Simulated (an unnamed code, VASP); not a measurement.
# ZrSeS (1T ZrSSe monolayer) in two plane-wave programs, part 2 of 2

Aim: how closely do two programs agree when they are given the same cell, functional and k mesh? Of the first pair: The structure shown is the end of the unnamed-code relaxation below.

VASP 6.6.1 and the unnamed code.

So far. Step 4 (Side by side): The largest component of a force difference here is 16 meV/Å. A gap on the mesh is an upper bound, since the band edges may lie between its points. Where the cell holds vacuum, a pressure given here is an average over it and none of the material.

## (6) VASP: single point, PBE, start cell, pair 2

Level of this step: PBE; plane waves and PAW (Zr_sv, S, Se) (VASP).

The same cell, functional, mesh and smearing now go to VASP, with its own data sets.

The input, INCAR:

```
SYSTEM = ZrSeS
PREC = Accurate
ENCUT = 400
EDIFF = 1E-06
NELM = 120
ISMEAR = -1
SIGMA = 0.05
LREAL = .FALSE.
ALGO = Normal
GGA = PE
NBANDS = 18
LASPH = .TRUE.
LORBIT = 11
LWAVE = .FALSE.
LCHARG = .FALSE.
ISIF = 2
GGA_COMPAT = .FALSE.
EFERMI = MIDGAP
```

The input, POSCAR:

```
ZrSeS
1.0
    3.9445000000      0.0000000000      0.0000000000
   -1.9722500000      3.4160370000      0.0000000000
    0.0000000000      0.0000000000     16.3100000000
Zr S Se
1 1 1
Direct
    0.0000000000      0.0000000000      0.5051120785
    0.3333333333      0.6666666667      0.5989651134
    0.6666666667      0.3333333333      0.3959228081
```

The input, KPOINTS:

```
Automatic mesh
0
Gamma
5 5 1
0 0 0
```

The projector-augmented-wave data sets are Zr_sv, S and Se (PBE family, release 64).

Command:

```
$ mpirun -np 1 vasp_std
```

Numbers of over 12 decimals in the logs are rounded to 6 here.

Log:

```text
[... set-up lines as in an earlier step ...]
 entering main loop
       N       E                     dE             d eps       ncg     rms          rms(c)
DAV:   1     0.155885959043E+03    0.15589E+03   -0.93441E+03   204   0.850E+02
DAV:   2    -0.563480746080E+01   -0.16152E+03   -0.15978E+03   244   0.221E+02
DAV:   3    -0.221408180843E+02   -0.16506E+02   -0.16469E+02   318   0.635E+01
DAV:   4    -0.225231998851E+02   -0.38238E+00   -0.38134E+00   272   0.956E+00
[...]
DAV:  19    -0.198731521252E+02   -0.15449E-04   -0.65788E-07   164   0.267E-03    0.813E-04
DAV:  20    -0.198731552262E+02   -0.31010E-05   -0.11581E-07   158   0.109E-03    0.365E-04
DAV:  21    -0.198731560807E+02   -0.85444E-06   -0.31829E-08   128   0.631E-04
   1 F= -.19873156E+02 E0= -.19873074E+02  d E =-.164125E-03
```

OUTCAR, selected parts (step 6):

```text
  Total       -5.7768412     -5.7768405     -6.1410220      0.0000000      0.0000000     -0.0000000
  in kB      -42.1145845    -42.1145795    -44.7695517      0.0000000      0.0000000     -0.0000000
  external PRESSURE =     -42.9995719 kB  Pullay stress =       0.0000000 kB

 POSITION                                       TOTAL-FORCE (eV/Angst)
 -----------------------------------------------------------------------------------
      0.00000      0.00000      8.23838        -0.000000      0.000000      0.037956
     -0.00000      2.27736      9.76912         0.000000     -0.000000     -1.863419
      1.97225      1.13868      6.45750         0.000000      0.000000      1.825464
 -----------------------------------------------------------------------------------
    total drift:                               -0.000000      0.000000     -0.000205

  FREE ENERGIE OF THE ION-ELECTRON SYSTEM (eV)
  ---------------------------------------------------
  free  energy   TOTEN  =       -19.8731560807 eV

  energy  without entropy=      -19.8729919558  energy(sigma->0) =      -19.87307402

[... 3 further parts left out ...]
[key lines of the parts left out:]
E-fermi :  -2.2137
```

## (7) Differences

What differs besides the data sets and the points named for the pairs above, as far as they apply: the data sets hold 34 valence electrons in the unnamed code (on its default PAW (the set named soft_2) files) and 24 in VASP; the cutoff is 420 eV in the unnamed code and 400 eV in VASP. Total energies have different zeros and are not compared.

Forces (eV/Å; atoms numbered as in POSCAR):

```csv
atom,"unnamed code x, y, z","VASP x, y, z"
Zr1,"0.000, 0.000, 0.036","0.000, 0.000, 0.038"
S2,"0.000, 0.000, -1.869","0.000, 0.000, -1.863"
Se3,"0.000, 0.000, 1.834","0.000, 0.000, 1.825"
```

The forces differ by 3.5 meV/Å r.m.s., which is 0.4 % of the r.m.s. force of 0.870 eV/Å (both taken over all components). Where the cell holds vacuum, a pressure given here is an average over it and none of the material.

## (8) the unnamed code: relaxation, PBE

This run makes the geometry at which the two programs are then compared.

The structure compared here is the end of the unnamed-code relaxation.

This is the run of step 5 again, met here at its other cell.

## (9) VASP: single point, PBE, cell relaxed in part, pair 3

The same cell, functional, mesh and smearing now go to VASP, with its own data sets.

INCAR, as its differences from that of step 6:

```diff
@@ -2,3 +2,3 @@
 PREC = Accurate
-ENCUT = 400
+ENCUT = 500
 EDIFF = 1E-06
```

The input, POSCAR:

```
ZrSeS
1.0
    3.7528022133      0.0000000000      0.0000000000
   -1.8764011066      3.2500220521      0.0000000000
    0.0000000000      0.0000000000     16.3100000000
Zr S Se
1 1 1
Direct
    0.0000000000      0.0000000000      0.5051018490
    0.3333333333      0.6666666667      0.5899186344
    0.6666666667      0.3333333333      0.4049795266
```

KPOINTS is that of step 6.

Command:

```
$ mpirun -np 1 vasp_std
```

Log:

```text
[... set-up lines as in an earlier step ...]
 entering main loop
       N       E                     dE             d eps       ncg     rms          rms(c)
DAV:   1     0.195186262331E+03    0.19519E+03   -0.10252E+04   196   0.103E+03
DAV:   2    -0.212118228639E+01   -0.19731E+03   -0.19365E+03   234   0.241E+02
DAV:   3    -0.213447846778E+02   -0.19224E+02   -0.19155E+02   316   0.741E+01
DAV:   4    -0.224294126644E+02   -0.10846E+01   -0.10834E+01   264   0.132E+01
[...]
DAV:  20    -0.204835028588E+02   -0.66200E-05   -0.40503E-07   164   0.165E-03    0.387E-04
DAV:  21    -0.204835041618E+02   -0.13029E-05   -0.64708E-08   160   0.753E-04    0.284E-04
DAV:  22    -0.204835044599E+02   -0.29817E-06   -0.13041E-08   128   0.385E-04
   1 F= -.20483504E+02 E0= -.20483466E+02  d E =-.771874E-04
```

From OUTCAR (step 9):

```text
  Total       -0.0175829     -0.0175829     -0.0486228     -0.0000000      0.0000000      0.0000000
  in kB       -0.1416134     -0.1416134     -0.3916107     -0.0000000      0.0000000      0.0000000
  external PRESSURE =      -0.2249458 kB  Pullay stress =       0.0000000 kB

 POSITION                                       TOTAL-FORCE (eV/Angst)
 -----------------------------------------------------------------------------------
      0.00000      0.00000      8.23821        -0.000000      0.000000     -0.010338
     -0.00000      2.16668      9.62157        -0.000000      0.000000     -0.004961
      1.87640      1.08334      6.60522         0.000000      0.000000      0.015300
 -----------------------------------------------------------------------------------
    total drift:                               -0.000000     -0.000000     -0.000155

  FREE ENERGIE OF THE ION-ELECTRON SYSTEM (eV)
  ---------------------------------------------------
  free  energy   TOTEN  =       -20.4835044599 eV

  energy  without entropy=      -20.4834272725  energy(sigma->0) =      -20.48346587

[... 1 part as in an earlier step ...]

[... 2 further parts left out ...]
[key lines of the parts left out:]
E-fermi :  -1.7193
```

## (10) Side by side

What differs besides the data sets and the points named for the pairs above, as far as they apply: the data sets hold 34 valence electrons in the unnamed code (on its default PAW (the set named soft_2) files) and 24 in VASP. Total energies have different zeros and are not compared.

Compared:

```csv
quantity,unnamed code,VASP,difference
pressure (GPa),-0.03,-0.02,-0.01
gap on the k mesh (eV),0.811,0.809,+0.002
```

The largest component of a force difference here is 16 meV/Å. A gap on the mesh is an upper bound, since the band edges may lie between its points. Where the cell holds vacuum, a pressure given here is an average over it and none of the material.

## (11) Summary of results

| Property | Result |
| --- | --- |
| difference in gap on the k mesh (single point, PBE, cell relaxed in part, pair 1) | 0.0020 eV |
| r.m.s. force difference (single point, PBE, cell relaxed in part, pair 1) | 6.5 meV/Å |
| r.m.s. force difference (single point, PBE, start cell, pair 2) | 0.40 % of the r.m.s. force |
| difference in gap on the k mesh (single point, PBE, cell relaxed in part, pair 3) | 0.0019 eV |
| r.m.s. force difference (single point, PBE, cell relaxed in part, pair 3) | 6.4 meV/Å |

In words: The r.m.s. force difference is 6.5 meV/Å (single point, PBE, cell relaxed in part, pair 1), within the 12 meV/Å picked in this series as the mark of a large difference. The data sets hold unlike numbers of valence electrons (34 in the unnamed code and 24 in VASP), so part of the differences may come from the potentials. 1 further pair of this series is not shown here. How closely two codes agree says nothing of how well the functional describes the real material.

[Lines on the potential files, build, host, timing and source positions are cut from VASP's logs without a mark.]

[Logs are printed without paths, hosts, clocks, repeated set-up lines and the standing remarks that a program may print on its own settings, such as how far it seeks lower states.]

[Hosts, paths, dates, database ids (printed as entryN), source tags and the programs' standing remarks are cut or masked in the printed files.]

[VASP runs that did not converge can be left out without a line of their own.]
